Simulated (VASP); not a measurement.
VASP runs on ZnSe share one base input (LDA (Ceperley-Alder, Perdew-Zunger), plane waves, VASP's LDA PAW potentials (set 64)) and change the settings named in each case.

### INCAR
```
! general
SYSTEM   =  ZnSe
PREC     =  Accurate
ENCUT    =  300   ! plane-wave cut-off (eV)
LREAL    =  F   ! projection in real space or not
LASPH    =  T

! electronic loop
EDIFF    =  1E-6
NELM     =  100   ! most electronic steps
ALGO     =  Normal   ! blocked Davidson
LMAXMIX  =  4

! smearing
ISMEAR   =  -1
SIGMA    =  0.05   ! width (eV)

! ions
ISIF     =  2   ! forces and stress, cell fixed

! output
LWAVE    =  F
LCHARG   =  F
```

### KPOINTS
```
Regular mesh
0
G
 9 9 1
```

POSCAR:
```
ZnSe
4.0777840
  1.0000000000   0.0000000000   0.0000000000
 -1.0000000000   1.0000000000   0.0000000000
  0.0000000000   0.0000000000   5.8643616239
Se Zn
4 4
Direct
  0.5000000000   0.5000000000   0.2927200000
  0.5000000000   0.0000000000   0.4111680000
  0.5000000000   0.5000000000   0.5296110000
  0.5000000000   0.0000000000   0.6480540000
  0.0000000000   0.0000000000   0.4703890000
  1.0000000000   0.5000000000   0.3519420000
  0.0000000000   0.0000000000   0.7072800000
  1.0000000000   0.5000000000   0.5888320000
```

POTCAR, in this order: Se Zn (LDA.64 set). Program: vasp_std.

| change | E(σ→0) (eV/atom) | −TS (eV) |
|---|---|---|
| base run | -3.1780 | -0.0466 |
| EDIFF = 1E-09, ENCUT = 420, KPOINTS 13×13×1 Γ-centred mesh | -3.1785 | -0.0412 |
| EDIFF = 1E-04, ENCUT = 150, ISMEAR = 0, SIGMA = 0.136, KPOINTS 4×4×1 Γ-centred mesh | 0.4055 | -0.0732 |
| ENCUT = 240, KPOINTS 6×6×1 Γ-centred mesh | -3.1576 | [?] |
| EDIFF = 1E-04, ENCUT = 180, KPOINTS 3×3×1 Γ-centred mesh | -2.4388 | -0.0384 |
| EDIFF = 1E-03, ENCUT = 150, GGA = PS, ISMEAR = 1, SIGMA = 0.136, KPOINTS 2×2×1 Γ-centred mesh, POTCAR Se Zn (PBE.64 set) | 0.8121 | -0.0144 |

**Question.** Complete the blanks.

**Answer.** 
- ENCUT = 240, KPOINTS 6×6×1 Γ-centred mesh, −TS (eV): -0.0503

Energies of different potentials or functionals have different zeros.  The cell holds a wide vacuum, so values per volume refer to the whole cell.

Left out are runs that ran out of time, are held back, or changed the cell or the kind of run, fixed moments of cells without a moment, rows past the twelfth, gaps on odd meshes, pressures of charged cells and columns that move by less than the noise.

The cell is an unrelaxed, polar thin cut of ZnSe with vacuum, ending in Se on one face and Zn on the other, run without a dipole correction. Its partly filled surface states give the sizeable −TS, which bulk ZnSe, a semiconductor, would not show.
